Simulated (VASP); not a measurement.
# ScCd3 (P6_3/mmc) in VASP: relaxation of cell and atoms with PBEsol

Aim: the relaxation of cell and atoms of ScCd3 with PBEsol.

All numbers are computed with VASP 6.6.1; they aren't measurements. Logs are shortened: lines on timing, memory, paths and dates and some standing lists are left out, and cuts for length are marked.

**1. The cell of the first run**

It takes space group P6_3/mmc (No. 194, hexagonal). The conventional cell has a = 6.269 Å, b = 6.269 Å, c = 5.028 Å, α = 90.00°, β = 90.00°, γ = 120.00°. Sc (site symmetry -6m2) has 12 Cd at 3.14 Å within 4.1 Å. Within 4.0 Å of Cd (site symmetry mm2) lie 8 Cd at 3.02 to 3.24 Å and 4 Sc at 3.14 Å.

**2. Relaxation of cell and atoms, PBEsol**

Contents of INCAR:

```
SYSTEM = ScCd3
ALGO = Fast
EDIFF = 1E-7
EDIFFG = -0.01
ENCUT = 600
GGA = PS
IBRION = 2
ISIF = 3
ISMEAR = 0
LASPH = .True.
LCHARG = .False.
LREAL = .False.
LWAVE = .False.
NELM = 80
NSW = 80
PREC = Accurate
SIGMA = 0.05
```

Contents of KPOINTS:

```
k-points
0
Gamma
  4 4 6
  0 0 0
```

Contents of POSCAR:

```
ScCd3
1.0
    6.2690899190      0.0000000000      0.0000000000
   -3.1345449595      5.4291911285      0.0000000000
    0.0000000000      0.0000000000      5.0282955403
Sc Cd
2 6
Direct
    0.3333333333      0.6666666667      0.2500000000
    0.6666666667      0.3333333333      0.7500000000
    0.8392000000      0.6784000000      0.2500000000
    0.1608000000      0.8392000000      0.7500000000
    0.3216000000      0.1608000000      0.2500000000
    0.1608000000      0.3216000000      0.7500000000
    0.8392000000      0.1608000000      0.2500000000
    0.6784000000      0.8392000000      0.7500000000
```

Potentials or basis: VASP PAW PBE potentials, release 64 (Sc_sv, Cd).

Launch:

```sh
$ cat potpaw_PBE.64/Sc_sv/POTCAR potpaw_PBE.64/Cd/POTCAR > POTCAR
$ mpirun -np 1 vasp_std > vasp.out
```

OUTCAR:

```text
SYSTEM = ScCd3
   EDIFF = 1E-7
   EDIFFG = -0.01
   ENCUT = 600
   GGA = PS
   IBRION = 2
   ISIF = 3
   ISMEAR = 0
   LASPH = .True.
   LREAL = .False.
   NELM = 80
   NSW = 80
   PREC = Accurate

 ion  position               nearest neighbor table
   1  0.333  0.667  0.250-   3 3.14   5 3.14   7 3.14   7 3.14   3 3.14   5 3.14   4 3.14   4 3.14
                             8 3.14   8 3.14   6 3.14   6 3.14
   2  0.667  0.333  0.750-   6 3.14   8 3.14   4 3.14   4 3.14   6 3.14   8 3.14   7 3.14   7 3.14
                             5 3.14   5 3.14   3 3.14   3 3.14
   3  0.839  0.678  0.250-   5 3.02   7 3.02   8 3.06   8 3.06   4 3.06   4 3.06   1 3.14   1 3.14
                             2 3.14   2 3.14   7 3.24   5 3.24
   4  0.161  0.839  0.750-   8 3.02   6 3.02   3 3.06   3 3.06   5 3.06   5 3.06   2 3.14   2 3.14
                             1 3.14   1 3.14   8 3.24   6 3.24
   5  0.322  0.161  0.250-   7 3.02   3 3.02   6 3.06   6 3.06   4 3.06   4 3.06   1 3.14   1 3.14
                             2 3.14   2 3.14   7 3.24   3 3.24
   6  0.161  0.322  0.750-   4 3.02   8 3.02   5 3.06   5 3.06   7 3.06   7 3.06   2 3.14   2 3.14
                             1 3.14   1 3.14   4 3.24   8 3.24
   7  0.839  0.161  0.250-   5 3.02   3 3.02   6 3.06   6 3.06   8 3.06   8 3.06   1 3.14   1 3.14
                             2 3.14   2 3.14   5 3.24   3 3.24
   8  0.678  0.839  0.750-   4 3.02   6 3.02   3 3.06   3 3.06   7 3.06   7 3.06   2 3.14   2 3.14
                             1 3.14   1 3.14   4 3.24   6 3.24

  LATTYP: Found a hexagonal cell.
 ALAT       =     6.2690899190
 C/A-ratio  =     0.8020774315

  Lattice vectors:

 A1 = (   6.2690899190,   0.0000000000,   0.0000000000)
 A2 = (  -3.1345449595,   5.4291911285,   0.0000000000)
 A3 = (   0.0000000000,   0.0000000000,   5.0282955403)

Analysis of symmetry for initial positions (statically):
=====================================================================
 Subroutine PRICEL returns:
 Original cell was already a primitive cell.

 Routine SETGRP: Setting up the symmetry group for a
 hexagonal supercell.

 Subroutine GETGRP returns: Found 24 space group operations
 (whereof 12 operations were pure point group operations)
 out of a pool of 24 trial point group operations.

The static configuration has the point symmetry D_3d.
 The point group associated with its full space group is D_6h.

Analysis of symmetry for dynamics (positions and initial velocities):
=====================================================================
 Subroutine PRICEL returns:
 Original cell was already a primitive cell.

 Routine SETGRP: Setting up the symmetry group for a
 hexagonal supercell.

 Subroutine GETGRP returns: Found 24 space group operations
 (whereof 12 operations were pure point group operations)
 out of a pool of 24 trial point group operations.

The dynamic configuration has the point symmetry D_3d.
 The point group associated with its full space group is D_6h.

 Subroutine INISYM returns: Found 24 space group operations
 (whereof 12 operations are pure point group operations),
 and found     1 'primitive' translations

----------------------------------------------------------------------------------------

                                     Primitive cell

  volume of cell :     171.1435

  direct lattice vectors                    reciprocal lattice vectors
     6.269089919  0.000000000  0.000000000     0.159512786  0.092094750  0.000000000
    -3.134544959  5.429191129  0.000000000     0.000000000  0.184189500  0.000000000
     0.000000000  0.000000000  5.028295540     0.000000000  0.000000000  0.198874547

  length of vectors
     6.269089919  6.269089919  5.028295540     0.184189500  0.184189500  0.198874547

  position of ions in fractional coordinates (direct lattice)
     0.333333333  0.666666667  0.250000000
     0.666666667  0.333333333  0.750000000
     0.839200000  0.678400000  0.250000000
     0.160800000  0.839200000  0.750000000
     0.321600000  0.160800000  0.250000000
     0.160800000  0.321600000  0.750000000
     0.839200000  0.160800000  0.250000000
     0.678400000  0.839200000  0.750000000

  ion indices of the primitive-cell ions
   primitive index   ion index
                 1           1
                 2           2
                 3           3
                 4           4
                 5           5
                 6           6
                 7           7
                 8           8

----------------------------------------------------------------------------------------

 KPOINTS: k-points

Automatic generation of k-mesh.
 Grid dimensions read from file:
 generate k-points for:    4    4    6

 Generating k-lattice:

  Cartesian coordinates                     Fractional coordinates (reciprocal lattice)
     0.039878197  0.023023688  0.000000000     0.250000000  0.000000000  0.000000000
     0.000000000  0.046047375  0.000000000     0.000000000  0.250000000  0.000000000
     0.000000000  0.000000000  0.033145758     0.000000000  0.000000000  0.166666667

  Length of vectors
     0.046047375  0.046047375  0.033145758

  Shift w.r.t. Gamma in fractional coordinates (k-lattice)
     0.000000000  0.000000000  0.000000000

 Subroutine IBZKPT returns following result:
 ===========================================

 Found     16 irreducible k-points:

 Following reciprocal coordinates:
            Coordinates               Weight
  0.000000  0.000000  0.000000      1.000000
  0.250000 -0.000000  0.000000      6.000000
  0.500000 -0.000000  0.000000      3.000000
  0.250000  0.250000  0.000000      6.000000
  0.000000  0.000000  0.166667      2.000000
  0.250000 -0.000000  0.166667     12.000000
[... 8 lines left out ...]
  0.500000 -0.000000  0.500000      3.000000
  0.250000  0.250000  0.500000      6.000000
   k-points           NKPTS =     16   k-points in BZ     NKDIM =     16   number of bands    NBANDS=     56
   number of dos      NEDOS =    301   number of ions     NIONS =      8
   total plane-waves  NPLWV = 100000
   dimension x,y,z NGX =    50 NGY =   50 NGZ =   40
   dimension x,y,z NGXF=   100 NGYF=  100 NGZF=   80
   ions per type =               2   6
   NGX,Y,Z   is equivalent  to a cutoff of  13.26, 13.26, 13.22 a.u.
   NGXF,Y,Z  is equivalent  to a cutoff of  26.52, 26.52, 26.45 a.u.
 SYSTEM =  ScCd3
   PREC   = accura    normal or accurate (medium, high low for compatibility)
   ISTART =      0    job   : 0-new  1-cont  2-samecut
   ICHARG =      2    charge: 1-file 2-atom 10-const
   ISPIN  =      1    spin polarized calculation?
   LNONCOLLINEAR =      F non collinear calculations
   LSORBIT =      F    spin-orbit coupling
   LASPH  =      T    aspherical Exc in radial PAW
   ENCUT  =  600.0 eV  44.10 Ry    6.64 a.u.  12.52 12.52 10.04*2*pi/ulx,y,z
   NELM   =     80;   NELMIN=  2; NELMDL= -5     # of ELM steps
   EDIFF  = 0.1E-06   stopping-criterion for ELM
   LREAL  =      F    real-space projection
   EDIFFG = -.1E-01   stopping-criterion for IOM
   NSW    =     80    number of steps for IOM
   IBRION =      2    ionic relax: 0-MD 1-quasi-New 2-CG
   NFREE  =      1    steps in history (QN), initial steepest desc. (CG)
   ISIF   =      3    stress and relaxation
   ISYM   =      2    0-nonsym 1-usesym 2-fastsym
   POTIM  = 0.5000    time-step for ionic-motion
   TEBEG  =    0.0;   TEEND  =   0.0 temperature during run
   PSTRESS=    0.0 pullay stress
   NELECT =      94.0000    total number of electrons
   NUPDOWN=      -1.0000    fix difference up-down
   EMIN   =  10.00;   EMAX   =-10.00  energy-range for DOS
   EFERMI =   0.00;   METHOD = LEGACY
   ISMEAR =     0;   SIGMA  =   0.05  broadening in eV -4-tet -1-fermi 0-gaus
   EFERMI_NEDOS =   21; number of points for ismear=-14 and -15
   IALGO  =     68    algorithm
   IMIX   =      4    mixing-type and parameters
     AMIX     =   0.40;   BMIX     =  1.00
     AMIX_MAG =   1.60;   BMIX_MAG =  1.00
  volume/ion in A,a.u.               =      21.39       144.37
  Fermi-wavevector in a.u.,A,eV,Ry     =   1.340697  2.533550 24.456043  1.797468
  Thomas-Fermi vector in A             =   2.468989
   LORBIT       =      0    0 simple, 1 ext, 2 COOP (PROOUT), +10 PAW based schemes
   GGA     = PS    functional components
   LHFCALC =     F    Hartree Fock is set to
   AEXX    =    0.0000 exact exchange contribution
   IVDW    =     0    specifies the selected vdW correction
   LEPSILON=     F    determine dielectric tensor
   LRPA    =     F    only Hartree local field effects (RPA)
 conjugate gradient relaxation of ions
 non-spin polarized calculation
 RMM-DIIS sequential band-by-band and
 Gauss-broadening in eV      SIGMA  =   0.05
  energy-cutoff  :      600.00
  volume of cell :      171.14
 maximum number of plane-waves:      5792
   NGX = 25   NGY = 25   NGZ = 21

--------------------------------------- Ionic step        1  -------------------------------------------

 number of electron      93.9999992 magnetization

 Free energy of the ion-electron system (eV)
  ---------------------------------------------------
  ext. energy  EPLUGINS =         0.00000000
  ---------------------------------------------------
  free energy    TOTEN  =       -22.27202361 eV

  energy without entropy =      -22.26149927  energy(sigma->0) =      -22.26676144

------------------------ aborting loop because EDIFF is reached ----------------------------------------

  FORCE on cell =-STRESS in cart. coord.  units (eV):
  Direction    XX          YY          ZZ          XY          YZ          ZX
  --------------------------------------------------------------------------------------
  -------------------------------------------------------------------------------------
  Total       -1.4345395     -1.4345395     -5.6183844      0.0000000      0.0000000      0.0000000
  in kB      -13.4295873    -13.4295873    -52.5970770      0.0000000      0.0000000      0.0000000
  external PRESSURE =     -26.4854172 kB  Pullay stress =       0.0000000 kB
[... 107 lines left out ...]
  FREE ENERGIE OF THE ION-ELECTRON SYSTEM (eV)
  ---------------------------------------------------
  free  energy   TOTEN  =       -22.4433804213 eV

  energy  without entropy=      -22.4336644125  energy(sigma->0) =      -22.43852242

[... ionic steps 4 to 7 ...]

--------------------------------------- Ionic step        8  -------------------------------------------

 number of electron      94.0000003 magnetization

------------------------ aborting loop because EDIFF is reached ----------------------------------------
[... 79 lines left out ...]
--------------------------------------- Ionic step       10  -------------------------------------------

 number of electron      94.0000003 magnetization

 Free energy of the ion-electron system (eV)
  ---------------------------------------------------
  ext. energy  EPLUGINS =         0.00000000
  ---------------------------------------------------
  free energy    TOTEN  =       -22.49190014 eV

  energy without entropy =      -22.48231826  energy(sigma->0) =      -22.48710920

 E-fermi :   3.5108     XC(G=0): -11.3196

 val. band max:        3.4898700581   @ k =   0.5000  -0.0000   0.3333
 cond. band min:       3.5114856789   @ k =   0.5000  -0.0000   0.0000
 fundamental gap:      0.0216156207
 Fermi energy:         3.5108273476

 k-point     1 :       0.0000    0.0000    0.0000
  band No.  band energies     occupation
      1     -46.1744      2.00000
      2     -46.1732      2.00000
      3     -24.9723      2.00000
      4     -24.9637      2.00000
      5     -24.8912      2.00000
      6     -24.8912      2.00000
[... 968 lines left out ...]
  FREE ENERGIE OF THE ION-ELECTRON SYSTEM (eV)
  ---------------------------------------------------
  free  energy   TOTEN  =       -22.4919001362 eV

  energy  without entropy=      -22.4823182584  energy(sigma->0) =      -22.48710920

 reached required accuracy - stopping structural energy minimisation
```

It took 17 min on 1 thread of Intel Xeon Platinum 8559C (Emerald Rapids), shared host; peak memory 0.45 GiB.

What came out:

- Free energy: -22.4919 eV
- Relaxed volume: 20.48 Å³/atom
- Relaxed cell: a = 6.264 Å, b = 6.264 Å, c = 4.822 Å, α = 90.00°, β = 90.00°, γ = 120.00°
- Space group after relaxing (to 0.1 Å): P6_3/mmc (No. 194)
- Energy gained by relaxing: 27.5 meV/atom
- Ionic steps: 10
- Pressure after relaxing: 0.0 GPa
- Largest force after relaxing: 0.005 eV/Å
- Band gap on the k mesh: zero (bands 47 and 48 overlap by 1.93 eV)

Forces on the atoms (eV/Å):
```
Sc   0.000  0.000  0.000
Sc   0.000  0.000  0.000
Cd   0.000 -0.005  0.000
Cd   0.004 -0.002  0.000
Cd   0.004  0.002  0.000
Cd   0.000  0.005  0.000
Cd  -0.004  0.002  0.000
Cd  -0.004 -0.002  0.000
```

Step by step:
| step | energy change (eV) | largest force (eV/Å) | pressure (GPa) | volume (Å³) |
| --- | --- | --- | --- | --- |
| 1 | 0.0000 | 0.4765 | -2.65 | 171.14 |
| 2 | -0.1682 | 0.3304 | 0.67 | 162.50 |
| 3 | -0.1714 | 0.3042 | 1.33 | 161.18 |
| 4 | -0.2134 | 0.1123 | 0.37 | 163.09 |
| 5 | -0.2158 | 0.0598 | 0.13 | 163.66 |
| 6 | -0.2188 | 0.0402 | -0.10 | 164.12 |
| 7 | -0.2192 | 0.0297 | -0.21 | 164.36 |
| 8 | -0.2198 | 0.0102 | 0.08 | 163.71 |
| 9 | -0.2198 | 0.0138 | 0.03 | 163.82 |
| 10 | -0.2199 | 0.0050 | 0.01 | 163.85 |

Final structure:
```yaml
crystal:
  lattice:
    - [6.26415, 0.00000, 0.00000]
    - [-3.13208, 5.42492, 0.00000]
    - [0.00000, 0.00000, 4.82171]
  atoms:
    - { symbol: Sc, position: [0.33333, 0.66667, 0.25000] }
    - { symbol: Sc, position: [0.66667, 0.33333, 0.75000] }
    - { symbol: Cd, position: [0.83344, 0.66687, 0.25000] }
    - { symbol: Cd, position: [0.16656, 0.83344, 0.75000] }
    - { symbol: Cd, position: [0.33313, 0.16656, 0.25000] }
    - { symbol: Cd, position: [0.16656, 0.33313, 0.75000] }
    - { symbol: Cd, position: [0.83344, 0.16656, 0.25000] }
    - { symbol: Cd, position: [0.66687, 0.83344, 0.75000] }
```

Caveat: the PAW data sets were made with another functional, which shifts forces and pressure a little.

The gap in the log of VASP goes by the Fermi energy; the results here count the filled bands.